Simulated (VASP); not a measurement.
```
SnO
1.0
    3.86779     0.00000     0.00000
    0.00000     3.98383     0.00000
    0.00000     0.00000     5.05264
Sn O
2 2
Direct
  0.50000   0.00000   0.77354
  0.00000   0.50000   0.22646
  0.50000   0.50000   0.99469
  0.00000   0.00000   0.00531
```

Calculation: PBE GGA, VASP's PBE PAW potentials (set 64) (plane waves; VASP). Settings: 600 eV cut-off, 6×6×4 Γ-centred mesh, Gaussian smearing of 0.050 eV, potentials Sn_d O.

Without a dispersion term in the relaxation, distances and binding between the weakly bound layers, chains or molecules are unreliable, and so is what depends on them.

### Question
Give the stress tensor in GPa (positive for a compressed cell).

### Answer

```
-2.09   0.00   0.00
 0.00  -2.37   0.00
 0.00   0.00  -0.28
```
The pressure is its mean diagonal, -1.58 GPa.

The compound is SnO in the litharge structure. This cell was strained or had an atom moved on purpose. Symmetry was kept, so distortions that lower it aren't found.
